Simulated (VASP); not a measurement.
# PbS2 in VASP: single point with LDA

Aim: the single point of PbS2 with LDA.

All numbers are computed with VASP 6.6.1; they aren't measurements. Logs are shortened: lines on timing, memory, paths and dates and some standing lists are left out, and cuts for length are marked.

## Step 1: The cell of the first run

The cell holds a sheet with vacuum, 3 atoms: a = 3.666 Å, b = 3.666 Å, c = 30.000 Å, α = 90.00°, β = 90.00°, γ = 120.00°.

## Step 2: Single point, LDA

Input file INCAR:

```
  PREC = Accurate
  ENCUT = 520
  EDIFF = 1E-6
  ISMEAR = 0
  SIGMA = 0.01
  LREAL = F
  LASPH = T
  NELM = 60
  ALGO = Normal
  ISIF = 2
  LWAVE = F
  LCHARG = F
  LDIPOL = T
  IDIPOL = 3
  DIPOL = 0.5 0.5 0.333
  GGA = CA
  NBANDS = 20
```

Input file KPOINTS:

```
Automatic mesh
0
Gamma
  12 12 1
```

Input file POSCAR:

```
PbS2
1.0
    3.6655333949      0.0000000000      0.0000000000
   -1.8327666974      3.1744450384      0.0000000000
    0.0000000000      0.0000000000     30.0000000000
Pb S
1 2
Direct
    0.3333333333      0.6666666667      0.3333333333
    0.6162641560      0.2325283119      0.3884759280
    0.7170691774      0.4341383547      0.2781907386
```

Potentials or basis: VASP PAW LDA potentials, release 64 (Pb_d, S).

Command:

```sh
> cat potpaw_LDA.64/Pb_d/POTCAR potpaw_LDA.64/S/POTCAR > POTCAR
> mpirun -np 1 vasp_std > vasp.out
```

OUTCAR:

```text
PREC = Accurate
   ENCUT = 520
   EDIFF = 1E-6
   ISMEAR = 0
   LREAL = F
   LASPH = T
   NELM = 60
   ISIF = 2
   GGA = CA

 ion  position               nearest neighbor table
   1  0.333  0.667  0.333-   2 2.44   3 2.58   3 2.58   2 2.83   2 2.83   3 2.94
   2  0.616  0.233  0.388-   1 2.44   1 2.83   1 2.83
   3  0.717  0.434  0.278-   1 2.58   1 2.58   1 2.94

  LATTYP: Found a hexagonal cell.
 ALAT       =     3.6655333949
 C/A-ratio  =     8.1843477519

  Lattice vectors:

 A1 = (   3.6655333949,   0.0000000000,   0.0000000000)
 A2 = (  -1.8327666974,   3.1744450384,   0.0000000000)
 A3 = (   0.0000000000,   0.0000000000,  30.0000000000)

Analysis of symmetry for initial positions (statically):
=====================================================================
 Subroutine PRICEL returns:
 Original cell was already a primitive cell.

 Routine SETGRP: Setting up the symmetry group for a
 hexagonal supercell.

 Subroutine GETGRP returns: Found  2 space group operations
 (whereof  2 operations were pure point group operations)
 out of a pool of 24 trial point group operations.

The static configuration has the point symmetry C_1h.

Analysis of symmetry for dynamics (positions and initial velocities):
=====================================================================
 Subroutine PRICEL returns:
 Original cell was already a primitive cell.

 Routine SETGRP: Setting up the symmetry group for a
 hexagonal supercell.

 Subroutine GETGRP returns: Found  2 space group operations
 (whereof  2 operations were pure point group operations)
 out of a pool of 24 trial point group operations.

The dynamic configuration has the point symmetry C_1h.

 Subroutine INISYM returns: Found  2 space group operations
 (whereof  2 operations are pure point group operations),
 and found     1 'primitive' translations

----------------------------------------------------------------------------------------

                                     Primitive cell

  volume of cell :     349.0810

  direct lattice vectors                    reciprocal lattice vectors
     3.665533395  0.000000000  0.000000000     0.272811592  0.157507846  0.000000000
    -1.832766697  3.174445038  0.000000000     0.000000000  0.315015692  0.000000000
     0.000000000  0.000000000 30.000000000     0.000000000  0.000000000  0.033333333

  length of vectors
     3.665533395  3.665533395 30.000000000     0.315015692  0.315015692  0.033333333

[... 88 lines left out ...]
   ISIF   =      2    stress and relaxation
   ISYM   =      2    0-nonsym 1-usesym 2-fastsym
   POTIM  = 0.5000    time-step for ionic-motion
   TEBEG  =    0.0;   TEEND  =   0.0 temperature during run
   PSTRESS=    0.0 pullay stress
   NELECT =      26.0000    total number of electrons
   NUPDOWN=      -1.0000    fix difference up-down
   EMIN   =  10.00;   EMAX   =-10.00  energy-range for DOS
   EFERMI =   0.00;   METHOD = LEGACY
   ISMEAR =     0;   SIGMA  =   0.01  broadening in eV -4-tet -1-fermi 0-gaus
   EFERMI_NEDOS =   21; number of points for ismear=-14 and -15
   IALGO  =     38    algorithm
   IMIX   =      4    mixing-type and parameters
     AMIX     =   0.40;   BMIX     =  1.00
     AMIX_MAG =   1.60;   BMIX_MAG =  1.00
  volume/ion in A,a.u.               =     116.36       785.24
  Fermi-wavevector in a.u.,A,eV,Ry     =   0.688796  1.301635  6.455145  0.474440
  Thomas-Fermi vector in A             =   1.769698
   LORBIT       =      0    0 simple, 1 ext, 2 COOP (PROOUT), +10 PAW based schemes
   GGA     = CA    functional components
   LHFCALC =     F    Hartree Fock is set to
   AEXX    =    0.0000 exact exchange contribution
   IVDW    =     0    specifies the selected vdW correction
   LEPSILON=     F    determine dielectric tensor
   LRPA    =     F    only Hartree local field effects (RPA)
 non-spin polarized calculation
 Gauss-broadening in eV      SIGMA  =   0.01
  energy-cutoff  :      520.00
  volume of cell :      349.08
 maximum number of plane-waves:      9436
   NGX = 13   NGY = 13   NGZ =111

 dipolmoment           0.000000      0.000000     -0.000000 electrons x Angstroem

 number of electron      25.9999997 magnetization

 dipolmoment           0.000000      0.000000      0.003542 electrons x Angstroem

 Free energy of the ion-electron system (eV)
  ---------------------------------------------------
  ext. energy  EPLUGINS =         0.00000000
  ---------------------------------------------------
  free energy    TOTEN  =       -12.83085605 eV

  energy without entropy =      -12.83085605  energy(sigma->0) =      -12.83085605

 E-fermi :  -4.1055     XC(G=0):  -2.4072

 val. band max:       -4.2169348956   @ k =   0.0000   0.0000   0.0000
 cond. band min:      -3.7889924354   @ k =   0.0000   0.5000   0.0000
 fundamental gap:      0.4279424602
 Fermi energy:        -4.1054805162

 k-point     1 :       0.0000    0.0000    0.0000
  band No.  band energies     occupation
      1     -20.9853      2.00000
      2     -20.9259      2.00000
      3     -20.8717      2.00000
      4     -20.8213      2.00000
      5     -20.7741      2.00000
      6     -18.0978      2.00000
[... 541 lines left out ...]
     19       3.6595      0.00000
     20       4.3252      0.00000

 [... further k-points ...]

------------------------ aborting loop because EDIFF is reached ----------------------------------------

 vacuum level on the upper side and lower side of the slab       (xc-potential included)         0.020        -0.034

  FORCE on cell =-STRESS in cart. coord.  units (eV):
  Direction    XX          YY          ZZ          XY          YZ          ZX
  --------------------------------------------------------------------------------------
  -------------------------------------------------------------------------------------
  Total        0.1045479      1.3670075     -0.0916839      0.0000000      0.0385620      0.0000000
  in kB        0.4798434      6.2741551     -0.4208017      0.0000000      0.1769879      0.0000000
  external PRESSURE =       2.1110656 kB  Pullay stress =       0.0000000 kB

 VOLUME and BASIS-vectors are now :
 -----------------------------------------------------------------------------
  energy-cutoff  :      520.00
  volume of cell :      349.08
      direct lattice vectors                 reciprocal lattice vectors
     3.665533395  0.000000000  0.000000000     0.272811592  0.157507846  0.000000000
    -1.832766697  3.174445038  0.000000000     0.000000000  0.315015692  0.000000000
     0.000000000  0.000000000 30.000000000     0.000000000  0.000000000  0.033333333

 POSITION                                       TOTAL-FORCE (eV/Angst)
 -----------------------------------------------------------------------------------
     -0.00000      2.11630     10.00000        -0.000000     -0.501984     -0.178673
      1.83277      0.73815     11.65428         0.000000      0.262476      0.070647
      1.83277      1.37815      8.34572         0.000000      0.239508      0.108026
 -----------------------------------------------------------------------------------
    total drift:                               -0.000000      0.000089     -0.000636

  FREE ENERGIE OF THE ION-ELECTRON SYSTEM (eV)
  ---------------------------------------------------
  free  energy   TOTEN  =       -12.8308560535 eV

  energy  without entropy=      -12.8308560535  energy(sigma->0) =      -12.83085605

 vacuum level on the upper side and lower side of the slab         2.266         2.211
```

stdout:

```text
POSCAR found type information on POSCAR PbS
 POSCAR found :  2 types and       3 ions
 scaLAPACK will be used
 LDA part: xc-table for (Slater(with rela. corr.)+CA(PZ))
 , standard interpolation
 POSCAR, INCAR and KPOINTS ok, starting setup
 FFT: planning ... GRIDC
 FFT: planning ... GRID_SOFT
 FFT: planning ... GRID
 WAVECAR not read
 entering main loop
```

It took 7.7 min on 1 thread of Intel Xeon 6975P-C (Granite Rapids), shared host; peak memory 0.52 GiB.

What came out:

```
Free energy            : -12.8309 eV
Largest force          : 0.533 eV/Å
Band gap on the k mesh : 0.43 eV, indirect (least direct gap 0.66 eV)
```

Forces on the atoms (eV/Å):
```
Pb   0.000 -0.502 -0.179
S    0.000  0.262  0.071
S    0.000  0.240  0.108
```

Caveat: spin-orbit coupling is left out, which moves the levels of the heavy elements.
